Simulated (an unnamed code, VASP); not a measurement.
# AlGa3N4 (alloy, x = 0.75, one random ordering in a cell of 16 atoms (invented)): VASP beside the unnamed code, part 2 of 2

Aim: how closely do two programs agree when they are given the same cell, functional and k mesh? The cell is generated by rule, not measured, and may not be a known phase. The cell is taken from a series of runs on this material, whose earlier steps may have relaxed, scaled, displaced or heated it; both programs get it as it stands.

VASP 6.6.1 and the unnamed code.

So far: Starting point; VASP: relaxation of cell and atoms, r2SCAN.

### Step 3. The unnamed code: relaxation of cell and atoms, r2SCAN

Level of this step: the unnamed code beside VASP: Kohn-Sham DFT, plane waves, r2SCAN (unnamed code).

The unnamed code runs on its PAW soft_1 files.

The same cell, functional, mesh and smearing now go to the unnamed code.

File input.yaml:

```yaml
crystal:
  lattice:
    - [3.160767, 0.0, 0.0]
    - [0.0, 3.160767, 4.47]
    - [0.0, -3.160767, 4.47]
  atoms:
    - { symbol: Ga, position: [0.0, 0.5, 0.0] }
    - { symbol: Ga, position: [0.0, 0.0, 0.5] }
    - { symbol: Al, position: [0.5, 0.0, 0.0] }
    - { symbol: Ga, position: [0.5, 0.5, 0.5] }
    - { symbol: "N", position: [0.0, 0.875, 0.875] }
    - { symbol: "N", position: [0.0, 0.375, 0.375] }
    - { symbol: "N", position: [0.5, 0.375, 0.875] }
    - { symbol: "N", position: [0.5, 0.875, 0.375] }
kpoints:
  mp_grid: { grid: [6, 4, 4] }
hamiltonian:
  xc: r2scan
  pseudopotentials: { kind: paw, paw: { folder: soft_1 } }
scf:
  occupations: { method: gaussian, width: 0.1 }
output:
  forces: true
  stress: true
  eigenvalues: true
basis:
  ecutwfc: 600.0
relax:
  adjacent_minimum: "off"
  f_tol: 0.05
  max_steps: 80
  cell: { stress_tol: 0.5 }
```

Command:

```sh
> dft run input.yaml --threads 4 --pin off --max-ram 10240MiB --backend cpu --events-out ev --progress --plain --runs-dir out
```

Numbers of over 12 decimals in the logs are rounded to 6 here.

Log:

```text
The last accepted step is kept in <dir> (removed where the run ends without a failure and the disk answers)
Engine: dft, x86_64-unknown-linux-gnu
Pseudopotentials: kind: paw
Pseudopotential: Ga, paw, valence charge 13, recommended cutoff 500 eV (meta_gga), soft_1/Ga.paw
Pseudopotential: Al, paw, valence charge 3, recommended cutoff 500 eV (meta_gga), soft_1/Al.paw
Pseudopotential: N, paw, valence charge 5, recommended cutoff 500 eV (meta_gga), soft_1/N.paw
Functional definition: r2SCAN
  parameter k0 = 0.174
  parameter k1 = 0.065
  parameter a1 = 4.9479
  exchange = r2scan_x(k0 = k0, k1 = k1, a1 = a1)
  correlation = r2scan_c
Crystal: 8 atoms, lattice volume = 89.315 Å³
Basis set: ecut = 600 eV, 2973 PW (Γ), exchange–correlation on 108×180×180 points (64 copies of the dense FFT grid, shifted against one another)
Bands: 39, of which v1, the nominal top of the filled ones, is band 31 counted from 1 (30 counted from 0)
Symmetry: 4 space group operations
Space group: Amm2 (ITA 38), of the structure as read, at distance tolerance 4.5e-5 Å
k-points: 28 of 96 (time reversal used)
Non-local potential: Ga, projectors of the file, l = 0: 2, l = 1: 2, l = 2: 3, l = 3: 1
Non-local potential: Al, projectors of the file, l = 0: 2, l = 1: 2, l = 2: 1
Non-local potential: N, projectors of the file, l = 0: 2, l = 1: 2, l = 2: 1
PAW form: soft (Blöchl's): semilocal exchange-correlation on the pseudo side does not see the compensation charge
PAW frozen core: Ga, regenerated for the run's functional (the file was generated under x = pbe(κ = 0.804, μ = 0.219515), c = pbe(β = 0.066725))
PAW frozen core: Al, regenerated for the run's functional (the file was generated under x = pbe(κ = 0.804, μ = 0.219515), c = pbe(β = 0.066725))
PAW frozen core: N, regenerated for the run's functional (the file was generated under x = pbe(κ = 0.804, μ = 0.219515), c = pbe(β = 0.066725))
PAW one-centre angular grid: Ga, 590 points (default); XC on 160 Gauss nodes
PAW one-centre angular grid: Al, 302 points (default); XC on 160 Gauss nodes
PAW one-centre angular grid: N, 302 points (default); XC on 160 Gauss nodes
Initial density: superposition of atomic densities (chi_scale 0.1, normalization cell, long waves kept (reshape's long-wave potential 0.08 eV rms))
Initial wavefunctions: pseudopotential atomic-orbital guess
Functional: x = r2scan, c = r2scan; τ floored in thin density (d = 2e-4 eV/Å³)
SCF iter   1: F=—  HF=-13459.853992 eV  |F-HF|=—  |Δ(HF+E_count)|=         —  Δρ=1.22e-1  dr2=1.16e1  dr2_τ=1.32e0  ethr=3.10e-3  ⟨swp⟩=6.0  Hψ=4026  notcnv=0  defer=1
preconditioner: auto → Resta (q_TF=auto, 2.567 Å⁻¹)  ε∞=4.0  [insulator: Δε(μ)=3.323 eV  Ē_g=17.775 eV  σ=0.100 eV  W_gap=1.00  n_scr=30 (ndim 8)  ℏωp=30.9 eV  f_vac=0.000  D(μ)=0.00/eV (n_scr^D=0)  ε∞_Penn≈4.0]
SCF iter   2: F=—  HF=-13457.313036 eV  |F-HF|=—  |Δ(HF+E_count)|=    2.54e0  Δρ=5.18e-2  dr2=1.43e0  dr2_τ=1.85e-1  ethr=3.10e-3  ⟨swp⟩=3.0  Hψ=2443  notcnv=0  defer=92
SCF iter   3: F=—  HF=-13457.486071 eV  |F-HF|=—  |Δ(HF+E_count)|=   1.73e-1  Δρ=1.94e-2  dr2=2.55e-1  dr2_τ=1.61e-2  ethr=2.30e-3  ⟨swp⟩=2.0  Hψ=1132  notcnv=0  defer=92
SCF iter   4: F=—  HF=-13457.479993 eV  |F-HF|=—  |Δ(HF+E_count)|=   6.08e-3  Δρ=3.80e-3  dr2=6.98e-3  dr2_τ=5.41e-4  ethr=4.11e-4  ⟨swp⟩=2.6  Hψ=1758  notcnv=0  defer=92
SCF iter   5: F=—  HF=-13457.485571 eV  |F-HF|=—  |Δ(HF+E_count)|=   5.58e-3  Δρ=1.79e-3  dr2=2.23e-3  dr2_τ=1.31e-4  ethr=1.13e-5  ⟨swp⟩=2.0  Hψ=1949  notcnv=0  defer=92
SCF iter   6: F=—  HF=-13457.483904 eV  |F-HF|=—  |Δ(HF+E_count)|=   1.67e-3  Δρ=4.56e-4  dr2=2.24e-4  dr2_τ=1.03e-5  ethr=3.59e-6  ⟨swp⟩=2.0  Hψ=1857  notcnv=0  defer=92
SCF iter   7: F=—  HF=-13457.483909 eV  |F-HF|=—  |Δ(HF+E_count)|=   5.05e-6  Δρ=1.17e-4  dr2=1.16e-5  dr2_τ=8.60e-7  ethr=3.61e-7  ⟨swp⟩=2.0  Hψ=1825  notcnv=0  defer=92
SCF iter   8: F=—  HF=-13457.483914 eV  |F-HF|=—  |Δ(HF+E_count)|=   5.37e-6  Δρ=5.41e-5  dr2=2.46e-6  dr2_τ=2.99e-7  ethr=1.87e-8  ⟨swp⟩=2.0  Hψ=1921  notcnv=0  defer=92
SCF iter   9: F=—  HF=-13457.483914 eV  |F-HF|=—  |Δ(HF+E_count)|=   3.73e-7  Δρ=1.64e-5  dr2=2.62e-7  dr2_τ=2.56e-8  ethr=3.97e-9  ⟨swp⟩=2.0  Hψ=1867  notcnv=0  defer=92
SCF iter  10: F=-13457.483914 eV  HF=-13457.483914 eV  |F-HF|=1.48e-8  |Δ(HF+E_count)|=   8.83e-9  Δρ=6.26e-6  dr2=3.50e-8  dr2_τ=9.57e-10  ethr=1.61e-10  ⟨swp⟩=11.0  Hψ=4975  notcnv=0
SCF 1 converged in 10 iterations: F = -13457.483914 eV  dr2 = 3.50e-8
  greatest PAW one-centre occupation: 0.994 electrons in one spin orbital (limit 2), on the Ga atom at site 1 (counted from 0), in its partial waves of l = 2
relax step   1: F+E_penalty+E_count = -13457.48391408 eV  Δ(F+E_penalty+E_count) = +0.000e0 eV  max|allowed force component| = 1.182e0 eV/Å  Δτ_max = 0.0000 Å  P = -0.320 GPa  Ω = 89.315 Å³  (10 SCF iters, dr2 threshold 1.00e-7 eV, accepted)
[...]
relax step   3: F+E_penalty+E_count = -13457.55411201 eV  Δ(F+E_penalty+E_count) = -1.162e-2 eV  max|allowed force component| = 7.611e-2 eV/Å  Δτ_max = 0.0198 Å  P = -0.260 GPa  Ω = 89.179 Å³  energy of the carried Pulay correction = +3.322e-5 eV  (6 SCF iters, dr2 threshold 8.00e-7 eV, accepted)
[...]
relax step   4: F+E_penalty+E_count = -13457.55446716 eV  Δ(F+E_penalty+E_count) = -3.552e-4 eV  max|allowed force component| = 1.277e-2 eV/Å  Δτ_max = 0.0024 Å  P = +0.033 GPa  Ω = 89.048 Å³  energy of the carried Pulay correction = +6.550e-5 eV  (5 SCF iters, dr2 threshold 3.62e-7 eV, accepted)
[...]
relax step   5: F+E_penalty+E_count = -13457.55438481 eV  Δ(F+E_penalty+E_count) = +8.235e-5 eV  max|allowed force component| = 1.269e-2 eV/Å  Δτ_max = 0.0000 Å  P = +0.032 GPa  Ω = 89.048 Å³  stress off target by 4.57e-2 GPa  SCF on the basis re-selected at this cell (its energy is not comparable with the rows above)  (4 SCF iters)
basis re-selected at this cell: Δ(F+E_penalty+E_count) = +8.235e-5 eV, ΔP = -0.000 GPa vs the last step (what re-selecting the basis moved, of the pressure what is left beyond the Pulay correction that the steps carried, after the strain that the cell walked since its last selection, with what the two solves' SCF thresholds leave and, on support functions, any second-order correction that the steps lacked; it is no m [...]
SCF converged after 4 iterations
Free energy (F): -13457.554385 eV
Harris-Foulkes:  -13457.554385 eV  (|F-HF|=1.35e-10)
Internal energy: -13457.554385 eV  (E = F + TS)
E sigma→0 (E₀):  -13457.554385 eV
Fermi energy:    10.227322 eV
--- Per-component energies (eV) ---
  E_band       = -45.838628
  E_kinetic    = 879.042957
  E_local      = -4981.268716  (includes V_loc(G=0)·N_el)
  E_nonlocal   = -115.046162
  E_hartree    = 3031.181710
  E_xc         = -443.850433
  E_vxc        = -537.972221  (∫ρ·V_xc dr)
  E_paw        = -7029.819510  (= ΣΔE_a)
  E_vpaw       = -1382.169925  (= ΣTr[D̂ρ^β])
  E_aug_tail   = 0.000023  (compensation charges beyond the density's cutoff)
  E_vtau       = 29.211859  (kinetic-family band-sum trace: ∫τ·v_τ [+ j·A + Jᵃ·Aᵃ] dr)
  E_ewald      = -4795.656690
  E_core_change = -2.137563  (= ΣΔE_core)
  E_smearing   = -0.000000  (= −TS)
  E_closure    = 0.000000  (closes the sum)
  Σ components = -13457.554385   (vs F -13457.554385, Δ=0.00e0)
--- Forces (eV/Å), atoms counted from 1 ---
  atom   1  Ga     0.00000000     0.00251472     0.01269114
  atom   2  Ga     0.00000000    -0.00251472     0.01269114
  atom   3  Al     0.00000000     0.00000000    -0.00319915
  atom   4  Ga     0.00000000     0.00000000    -0.01167404
  atom   5  N      0.00000000     0.00000000    -0.01001033
  atom   6  N      0.00000000     0.00000000     0.00365565
  atom   7  N      0.00000000    -0.00230070    -0.00207946
  atom   8  N      0.00000000     0.00230070    -0.00207946
  max |Σ_I F_I| component: 4.51e-6 eV/Å
--- Stress (GPa, compression-positive) ---
        0.045688       0.000000       0.000000
        0.000000       0.015576       0.000000
        0.000000       0.000000       0.036039
  P = ⅓ Tr σ = 0.0324 GPa (0.324 kbar)
--- Band table (eV; the first three rows and the last of 28) ---
  k-point 0: bands = [... 27 lower, 8.0479, 8.8243, 8.8346, 8.8798, 11.5748, 12.7084, 14.3683, 14.9354, ... 4 higher]
  k-point 1: bands = [... 27 lower, 7.9866, 8.0522, 8.7142, 8.7372, 12.6483, 13.4725, 14.5112, 15.5277, ... 4 higher]
  k-point 2: bands = [... 27 lower, 8.1278, 8.1875, 8.5350, 8.5428, 13.8256, 14.0637, 14.9946, 15.0154, ... 4 higher]
  k-point 27: bands = [... 27 lower, 7.8005, 7.8836, 8.0018, 8.0481, 12.6265, 12.6659, 14.3654, 14.8316, ... 4 higher]
--- Relaxed structure (4 steps of the walk, 4 accepted, 1 SCFs on fresh bases) ---
  F+E_penalty+E_count = -13457.55438481 eV   max|allowed force component| = 1.269e-2 eV/Å   (the final SCF, on the basis selected at the relaxed cell)
  cell:  # Å, volume = 89.0483 Å³
    - [3.158755, 0.0, 0.0]
    - [0.0, 3.158660, 4.462486]
    - [0.0, -3.158660, 4.462486]
  atoms:
    - { symbol: Ga, position: [0.0, 0.500332, -0.000493908] }
    - { symbol: Ga, position: [0.0, -0.000493908, 0.500332] }
    - { symbol: Al, position: [0.5, -0.000321143, -0.000321143] }
    - { symbol: Ga, position: [0.5, 0.500365, 0.500365] }
    - { symbol: N, position: [0.0, 0.880360, 0.880360] }
    - { symbol: N, position: [0.0, 0.375083, 0.375083] }
    - { symbol: N, position: [0.5, 0.367133, 0.877542] }
    - { symbol: N, position: [0.5, 0.877542, 0.367133] }
```

Elapsed: 94 s, on 4 threads of Intel Xeon at 2.50GHz (Skylake/Cascade Lake), shared host; peak memory 0.68 GiB.

Reading the cycles: dr2 is the Hartree energy of the density residual (eV), the measure of convergence; HF is the Harris–Foulkes estimate of the energy, which meets the free energy F at convergence.

### Step 4. Differences

Known differences besides the potentials themselves: VASP keeps PBE cores, the unnamed code makes them for the functional; the cutoff is 600 eV in the unnamed code and 660 eV in VASP; the unnamed code adds a Pulay correction to the stress that steers its cell, VASP none. Total energies have different zeros and are not compared.

Compared:

```csv
quantity,unnamed code,VASP,difference
volume (Å³),89.05,89.39,-0.38 %
"edge a after relaxation, in the typed setting (Å)",3.159,3.163,-0.12 %
"edge b after relaxation, in the typed setting (Å)",5.467,5.475,-0.14 %
```

### Step 5. Outcome

```json
{"difference in volume (relaxation of cell and atoms, r2SCAN)": "-0.38 %"}
```

The difference in volume is -0.38 % (relaxation of cell and atoms, r2SCAN), within the 1.2 % picked in this series as the mark of a large difference, as far as the stopping tolerances let one tell. Such differences can come from data sets, numerical settings and the points named under the comparisons, not from the functional's error against experiment.

[Lines on the potential files, build, host, timing and source positions are cut from VASP's logs without a mark.]

[Logs are printed without paths, hosts, clocks, repeated set-up lines and the standing remarks that a program may print on its own settings, such as how far it seeks lower states.]

[Hosts, paths, dates, database ids (printed as entryN), source tags and the programs' standing remarks are cut or masked in the printed files.]

[VASP runs that did not converge can be left out without a line of their own.]
